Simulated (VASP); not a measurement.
Input:

```
SnTe
1.0
    0.00000     3.20223     3.20223
    3.20223     0.00000     3.20223
    3.20223     3.20223     0.00000
Sn Te
1 1
Direct
  0.00000   0.00000   0.00000
  0.50000   0.50000   0.50000
```

Level of theory: PBE GGA, VASP's PBE PAW potentials (set 64) (plane waves; VASP). Numerical set-up: 480 eV cut-off, 8×8×8 Γ-centred mesh, Gaussian smearing of 0.050 eV, potentials Sn_d Te.

Stress in GPa, positive for a compressed cell; the cube axes lie along x, y and z, and the ions stay on their sites.

```csv
strain,σxx,σyy,σzz
none,0.12,0.12,0.12
"εyy = +1.0 %, εzz = +1.0 %",0.06,-0.99,-0.99
"εxx = +1.0 %, εyy = +1.0 %, εzz = +1.0 %",-1.02,-1.02,-1.02
```

Fit C11 and C12 to these rows, and predict the stress for εxx = -3.0 %, εyy = -3.0 %.

Least squares on Δσ_i = −C11 ε_i − C12 (ε_j + ε_k) over all components shown gives C11 = 108 GPa and C12 = 3 GPa, and so σxx, σyy, σzz = 3.45, 3.45, 0.30 GPa. The run gave 4.38, 4.38, 0.40 GPa; the difference holds the non-linear terms and numerical noise.

Left out are shears, moved atoms, failed runs and, from the fit, strains over 2.5 %.

The compound is SnTe in the rock salt structure, which distorts at low temperature.
